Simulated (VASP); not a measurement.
All values below come from PBE GGA, VASP's PBE PAW potentials (set 64) (plane waves; VASP).

Input for VASP

### INCAR
```
ALGO = Normal
EDIFF = 1E-7
ENCUT = 480
GGA = PE
ISIF = 2
ISMEAR = 1
LASPH = .True.
LCHARG = .False.
LMAXMIX = 6
LREAL = .False.
LWAVE = .False.
NELM = 100
PREC = Accurate
SIGMA = 0.1
SYSTEM = Ho
```

**KPOINTS**
```
Regular mesh
0
gamma
 12 12 6
0 0 0
```

File POSCAR:
```
Ho
1
    1.7961272788    -3.1200034525     0.0000000000
    1.8117498453     3.1290231453     0.0000000000
    0.0000000000     0.0000000000     5.5562598342
Ho
2
Direct
  0.3333330000   0.6666670000   0.2500000000
  0.6666670000   0.3333330000   0.7500000000
```

POTCAR, in this order: Ho_3 (PBE.64 set). Program: vasp_std.

Output of the run:

**OSZICAR**
```
       N       E                     dE             d eps       ncg     rms          rms(c)
DAV:   1     0.748520159752E+02    0.74852E+02   -0.81585E+03  8898   0.122E+03
DAV:   2    -0.457870748319E+01   -0.79431E+02   -0.77972E+02 11180   0.514E+02
DAV:   3    -0.883371432675E+01   -0.42550E+01   -0.40114E+01 12889   0.856E+01
DAV:   4    -0.901574654120E+01   -0.18203E+00   -0.17451E+00 13310   0.117E+01
DAV:   5    -0.902084106113E+01   -0.50945E-02   -0.50326E-02 12853   0.197E+00    0.241E+01
DAV:   6    -0.902140093841E+01   -0.55988E-03   -0.26035E-02 12895   0.211E+00    0.144E+01
DAV:   7    -0.902983592498E+01   -0.84350E-02   -0.47717E-02 12252   0.296E+00    0.308E-01
DAV:   8    -0.902955986666E+01    0.27606E-03   -0.29202E-03 11391   0.588E-01    0.619E-02
DAV:   9    -0.902957823158E+01   -0.18365E-04   -0.21224E-04 12980   0.174E-01    0.332E-02
DAV:  10    -0.902957191667E+01    0.63149E-05   -0.27726E-05 12965   0.553E-02    0.438E-02
DAV:  11    -0.902957265228E+01   -0.73562E-06   -0.24015E-06 12550   0.154E-02    0.428E-03
DAV:  12    -0.902957290573E+01   -0.25345E-06   -0.20138E-07  7370   0.578E-03    0.185E-03
DAV:  13    -0.902957286611E+01    0.39625E-07   -0.48623E-08  6383   0.602E-03
   1 F= -.90295729E+01 E0= -.90298776E+01  d E =0.914093E-03
```

OUTCAR:
```
------------------------ aborting loop because EDIFF is reached ----------------------------------------
  FORCE on cell =-STRESS in cart. coord.  units (eV):
  Direction    XX          YY          ZZ          XY          YZ          ZX
  --------------------------------------------------------------------------------------
  Total        0.0257730      0.0262638      0.0931073     -0.0661174      0.0000000      0.0000000
  in kB        0.6592678      0.6718232      2.3816627     -1.6912678      0.0000000      0.0000000
  external PRESSURE =       1.2375846 kB  Pullay stress =       0.0000000 kB
  volume of cell :       62.63
      direct lattice vectors                 reciprocal lattice vectors
     1.796127279 -3.120003453  0.000000000     0.277573099 -0.160718856  0.000000000
     1.811749845  3.129023145  0.000000000     0.276772970  0.159332991  0.000000000
     0.000000000  0.000000000  5.556259834     0.000000000  0.000000000  0.179977184
 POSITION                                       TOTAL-FORCE (eV/Angst)
 -----------------------------------------------------------------------------------
      1.80654      1.04602      1.38906         0.006334     -0.000266      0.000000
      1.80133     -1.03700      4.16719        -0.006334      0.000266     -0.000000
 -----------------------------------------------------------------------------------
    total drift:                               -0.000000      0.000000      0.000000
  FREE ENERGIE OF THE ION-ELECTRON SYSTEM (eV)
  ---------------------------------------------------
  free  energy   TOTEN  =        -9.0295728661 eV

  energy  without entropy=       -9.0304869590  energy(sigma->0) =       -9.02987756
```
(Selected blocks of OUTCAR.)

OUTCAR:
```
 val. band max:        2.9802223424   @ k =  -0.1667   0.3333   0.0000

 cond. band min:       2.9817211910   @ k =   0.1667   0.1667   0.0000


 Fermi energy:         2.9809756780

 k-point     1 :       0.0000    0.0000    0.0000
  band No.  band energies     occupation
      1     -21.3632      2.00000
      2     -20.8433      2.00000
      3     -20.8409      2.00000
      4     -20.7324      2.00000
      5     -20.7297      2.00000
      6     -20.6689      2.00000
      7      -2.3184      2.00000
      8       0.8011      2.00000
      9       4.2059     -0.00000
     10       4.7776     -0.00000
     11       4.8509     -0.00000
     12       5.3547      0.00000
     13       5.5668      0.00000

 k-point     2 :       0.0833    0.0000    0.0000
  band No.  band energies     occupation
      1     -21.3493      2.00000
      2     -20.8675      2.00000
      3     -20.8527      2.00000
      4     -20.7582      2.00000
      5     -20.7354      2.00000
      6     -20.6761      2.00000
      7      -2.1553      2.00000
      8       0.9580      2.00000
      9       4.0142     -0.00000
     10       4.4501     -0.00000
     11       4.9377     -0.00000
     12       5.3858      0.00000
     13       5.6771      0.00000

 k-point     3 :       0.1667    0.0000    0.0000
  band No.  band energies     occupation
      1     -21.3093      2.00000
      2     -20.9399      2.00000
      3     -20.8779      2.00000
      4     -20.8337      2.00000
      5     -20.7448      2.00000
      6     -20.6978      2.00000
      7      -1.6879      2.00000
      8       1.3785      2.00000
      9       3.5372     -0.00000
     10       3.8331     -0.00000
     11       4.9488     -0.00000
     12       5.3829      0.00000
     13       5.4083      0.00000

 k-point     4 :       0.2500    0.0000    0.0000
  band No.  band energies     occupation
      1     -21.2488      2.00000
      2     -21.0395      2.00000
      3     -20.9323      2.00000
...
```

The 4f electrons are frozen in the core of the lanthanide potential, so 4f levels, which can set the real gap, and their magnetism are missing.

The compound is Ho in the hcp structure. This cell was strained or had an atom moved on purpose.
